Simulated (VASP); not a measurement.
## A VASP 6.6.1 single-point calculation on RbPbCl3

INCAR

```
GGA = PE
PREC = Accurate
ENCUT = 520
NBANDS = 30
LCHARG = .FALSE.
NSW = 0
LASPH = .TRUE.
LWAVE = .FALSE.
EDIFF = 1E-7
NELM = 89
IBRION = -1
SIGMA = 0.02
ISIF = 2
LREAL = .FALSE.
ISMEAR = -1
```

KPOINTS

```
KPOINTS created by Atomic Simulation Environment
0
Gamma
6 6 6
0 0 0
```

POSCAR

```
Rb Pb Cl
 1.0000000000000000
     5.4882241999000003    0.0000000000000000    0.0000000000000000
     0.0000000000000000    5.6579630926000002    0.0000000000000000
     0.0000000000000000    0.0000000000000000    5.6579630926000002
 Rb  Pb  Cl
   1   1   3
Cartesian
  0.0000000000000000  0.0000000000000000  0.0000000000000000
  2.7441120999500002  2.8289815463000001  2.8289815463000001
  2.7441120999500002  2.8289815463000001  0.0000000000000000
  2.7441120999500002  0.0000000000000000  2.8289815463000001
  0.0000000000000000  2.8289815463000001  2.8289815463000001
```

The recommended PBE PAW datasets give the neutral cell 44 valence electrons.

Command

```
mpirun -np 1 vasp_std
```

OSZICAR

```
N       E                     dE             d eps       ncg     rms          rms(c)
DAV:   1     0.409971814048E+03    0.40997E+03   -0.19327E+04  2400   0.135E+03
DAV:   2     0.281002222607E+02   -0.38187E+03   -0.36418E+03  2880   0.320E+02
DAV:   3    -0.163011769545E+02   -0.44401E+02   -0.43996E+02  3046   0.119E+02
DAV:   4    -0.181367775386E+02   -0.18356E+01   -0.18298E+01  3826   0.290E+01
DAV:   5    -0.181848577841E+02   -0.48080E-01   -0.48066E-01  3328   0.326E+00    0.556E+00
DAV:   6    -0.173314899255E+02    0.85337E+00   -0.15025E+00  3554   0.126E+01    0.356E+00
DAV:   7    -0.172878553949E+02    0.43635E-01   -0.60852E-01  3666   0.430E+00    0.197E+00
DAV:   8    -0.172996221698E+02   -0.11767E-01   -0.86221E-02  3578   0.250E+00    0.346E-01
DAV:   9    -0.172958972660E+02    0.37249E-02   -0.22022E-02  3812   0.120E+00    0.140E-01
DAV:  10    -0.172962689974E+02   -0.37173E-03   -0.25409E-03  3132   0.331E-01    0.424E-02
DAV:  11    -0.172962909818E+02   -0.21984E-04   -0.23592E-04  3974   0.108E-01    0.201E-02
DAV:  12    -0.172962914700E+02   -0.48827E-06   -0.34785E-05  3234   0.716E-02    0.100E-02
DAV:  13    -0.172962908396E+02    0.63047E-06   -0.40869E-06  3356   0.150E-02    0.342E-03
DAV:  14    -0.172962909867E+02   -0.14715E-06   -0.82179E-07  3126   0.115E-02    0.636E-04
DAV:  15    -0.172962910959E+02   -0.10922E-06   -0.71491E-08  2038   0.248E-03    0.374E-04
DAV:  16    -0.172962910714E+02    0.24558E-07   -0.21074E-08  1878   0.153E-03
   1 F= -.17296291E+02 E0= -.17296291E+02  d E =-.421364E-11
```

From OUTCAR

```
k-points           NKPTS =     40   k-points in BZ     NKDIM =     40   number of bands    NBANDS=     30

   NELECT =      44.0000    total number of electrons

   dimension x,y,z NGX =    42 NGY =   42 NGZ =   42
   dimension x,y,z NGXF=    84 NGYF=   84 NGZF=   84

  energy-cutoff  :      520.00
  volume of cell :      175.69
      direct lattice vectors                 reciprocal lattice vectors
     5.488224200  0.000000000  0.000000000     0.182208300  0.000000000  0.000000000
     0.000000000  5.657963093  0.000000000     0.000000000  0.176742051  0.000000000
     0.000000000  0.000000000  5.657963093     0.000000000  0.000000000  0.176742051

 k-points in reciprocal lattice and weights: KPOINTS created by Atomic Simulation Env
   0.00000000  0.00000000  0.00000000       0.005
   0.16666667  0.00000000  0.00000000       0.009
   0.33333333  0.00000000  0.00000000       0.009
   0.50000000  0.00000000  0.00000000       0.005
   0.00000000  0.16666667  0.00000000       0.019
   0.16666667  0.16666667  0.00000000       0.037
   0.33333333  0.16666667  0.00000000       0.037
   0.50000000  0.16666667  0.00000000       0.019
   ...

 E-fermi :   1.8793

 k-point     1 :       0.0000    0.0000    0.0000
  band No.  band energies     occupation
      1     -25.5765      2.00000
      2     -15.4195      2.00000
      3     -15.3498      2.00000
      4     -15.1338      2.00000
      5     -15.1249      2.00000
      6     -15.1249      2.00000
      7     -13.7593      2.00000
      8     -12.8701      2.00000
      9     -12.8621      2.00000
     10      -9.6336      2.00000
     11      -9.6336      2.00000
     12      -9.6298      2.00000
     13      -5.1707      2.00000
     14      -3.4267      2.00000
     15      -3.2164      2.00000
     16      -3.2164      2.00000
     17      -1.2354      2.00000
     18      -1.2354      2.00000
     19      -1.1740      2.00000
     20      -1.1533      2.00000
     21      -1.1533      2.00000
     22      -1.1502      2.00000
     23       4.2698      0.00000
     24       6.1709      0.00000
     25       6.2348      0.00000
     26       6.9835      0.00000
     27       7.1128      0.00000
     28       7.1128      0.00000
     29       7.4678      0.00000
     30       7.4679      0.00000

 k-point     2 :       0.1667    0.0000    0.0000
  band No.  band energies     occupation
      1     -25.5764      2.00000
      2     -15.3829      2.00000
      3     -15.3497      2.00000
      4     -15.1338      2.00000
      5     -15.1254      2.00000
      6     -15.1254      2.00000
      7     -13.7289      2.00000
      8     -12.9512      2.00000
      9     -12.8694      2.00000
     10      -9.6325      2.00000
     11      -9.6325      2.00000
     12      -9.6287      2.00000
     13      -5.6171      2.00000
     14      -3.1829      2.00000
     15      -3.1829      2.00000
     16      -2.7152      2.00000
     17      -1.2763      2.00000
     18      -1.2763      2.00000
     19      -1.2054      2.00000
     20      -1.1665      2.00000
     21      -1.1665      2.00000
     22      -1.1331      2.00000
     23       4.5282      0.00000
     24       6.2925      0.00000
     25       6.4466      0.00000
     26       6.9579      0.00000
     27       6.9579      0.00000
     28       7.0926      0.00000
     29       7.2077      0.00000
     30       7.6881      0.00000

 ...

  Total        2.9026101      0.9645526      0.9645526      0.0000000      0.0000000      0.0000000
  in kB       26.4695900      8.7959838      8.7959838      0.0000000      0.0000000      0.0000000
  external PRESSURE =      14.6871858 kB  Pullay stress =       0.0000000 kB

 POSITION                                       TOTAL-FORCE (eV/Angst)
 -----------------------------------------------------------------------------------
      0.00000      0.00000      0.00000         0.000000      0.000000      0.000000
      2.74411      2.82898      2.82898         0.000000      0.000000      0.000000
      2.74411      2.82898      0.00000         0.000000      0.000000      0.000000
      2.74411      0.00000      2.82898         0.000000      0.000000      0.000000
      0.00000      2.82898      2.82898         0.000000      0.000000      0.000000
 -----------------------------------------------------------------------------------
    total drift:                                0.000000     -0.000000     -0.000000

  FREE ENERGIE OF THE ION-ELECTRON SYSTEM (eV)
  ---------------------------------------------------
  free  energy   TOTEN  =       -17.2962910714 eV

  energy  without entropy=      -17.2962910714  energy(sigma->0) =      -17.29629107
```

It converged. Results: gap between bands v and c on the k mesh 1.87 eV; least direct gap on the k mesh 1.87 eV; pressure 1.5 GPa. Band v is the last that the valence electrons fill when counted band by band, and c is the next.

On sound settings PBE gives a gap of 1.87 eV on its mesh and a pressure of 1.6 GPa for the intended cell.

The run took about 3.5 min on one core of a shared host (Intel Xeon Platinum 8488C) and held 0.37 GiB at most.
